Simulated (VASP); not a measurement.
Computed with PBE GGA, VASP's PBE PAW potentials (set 64) (plane waves; VASP 6.6.1).

VASP ran on this input.

### INCAR
```
ALGO = Exact
EDIFF = 1E-8
ENCUT = 500
GGA = PE
ISMEAR = 0
LASPH = .True.
LCHARG = .False.
LOPTICS = .True.
LREAL = .False.
LWAVE = .True.
NBANDS = 656
NELM = 1
PREC = Normal
SIGMA = 0.01
SYSTEM = NaF
```

POSCAR:
```
NaF
2.3454640
  0.0000000000   1.0000000000   1.0000000000
  1.0000000000   0.0000000000   1.0000000000
  1.0000000000   1.0000000000   0.0000000000
Na F
1 1
Cartesian
  0.0000000000   0.0000000000   0.0000000000
  1.0000000000   1.0000000000   1.0000000000
```

### KPOINTS
```
kpoints
0
G
 4 4 4
```

POTCAR, in this order: Na_sv_GW F_GW_new (PBE.64 set). Program: vasp_std. Read from the step before: WAVECAR.

What VASP printed:

**OSZICAR**
```
       N       E                     dE             d eps       ncg     rms          rms(c)
DIA:   1    -0.106445239271E+02   -0.10645E+02    0.00000E+00     0   0.000E+00
   1 F= -.10644524E+02 E0= -.10644524E+02  d E =0.000000E+00
 imaginary and real dielectric function
```

File OUTCAR:
```


 plasma frequency squared (from intraband transitions) (eV^2)
  --------------------------------------------------------------------------------------
       0.000       0.000       0.000
       0.000       0.000       0.000
       0.000       0.000       0.000

 plasma frequency squared (from interband transitions, int dw w eps(2)(w)) (eV^2)
  --------------------------------------------------------------------------------------
     825.251       0.000      -0.000       0.000       0.000      -0.000
      -0.000      -0.000     825.251       0.000      -0.000      -0.000
       0.000       0.000      -0.000       0.000     825.251       0.000
```
(Selected blocks of OUTCAR.)

OUTCAR:
```
 val. band max:       -1.9534301833   @ k =   0.0000   0.0000   0.0000

 cond. band min:       4.1702452570   @ k =   0.0000   0.0000   0.0000



 k-point     1 :       0.0000    0.0000    0.0000
  band No.  band energies     occupation
      1     -49.1215      2.00000
      2     -21.0527      2.00000
      3     -21.0158      2.00000
      4     -21.0158      2.00000
      5     -21.0158      2.00000
      6      -1.9545      2.00000
      7      -1.9534      2.00000
      8      -1.9534      2.00000
      9       4.1702      0.00000
     10      16.7618      0.00000
     11      16.7618      0.00000
     12      16.7618      0.00000
     13      19.5809      0.00000
     14      21.6767      0.00000
     15      21.6767      0.00000
     16      24.1567      0.00000
     17      24.1571      0.00000
     18      24.1571      0.00000
     19      31.1068      0.00000
     20      31.1073      0.00000
     21      31.1073      0.00000
     22      36.0705      0.00000
     23      44.7034      0.00000
     24      44.7034      0.00000
     25      44.7035      0.00000
     26      46.0459      0.00000
     27      49.2136      0.00000
     28      49.2137      0.00000
     29      49.9930      0.00000
     30      49.9930      0.00000
     31      49.9934      0.00000
     32      57.0184      0.00000
     33      57.0184      0.00000
     34      61.5389      0.00000
     35      61.5391      0.00000
     36      61.5391      0.00000
     37      63.1435      0.00000
     38      63.1435      0.00000
     39      63.1435      0.00000
     40      68.7171      0.00000
     41      68.7171      0.00000
     42      68.7172      0.00000
     43      69.8076      0.00000
     44      69.8076      0.00000
     45      69.8084      0.00000
     46      71.1425      0.00000
     47      71.1425      0.00000
     48      71.1425      0.00000
     49      71.3203      0.00000
     50      73.2929      0.00000
     51      73.2929      0.00000
     52      73.2929      0.00000
...
```

This step diagonalises the Hamiltonian once, starting from the orbitals read in, to get the empty bands. It runs no self-consistency cycle of its own, so its total energy is only as good as those orbitals.

The compound is NaF in the rock salt structure. This cell is one point of a volume scan, at 1.04 of the reference volume. The k-mesh is coarse (spacing up to 0.58 per Å, 2π included), so the numbers may not be converged in it.
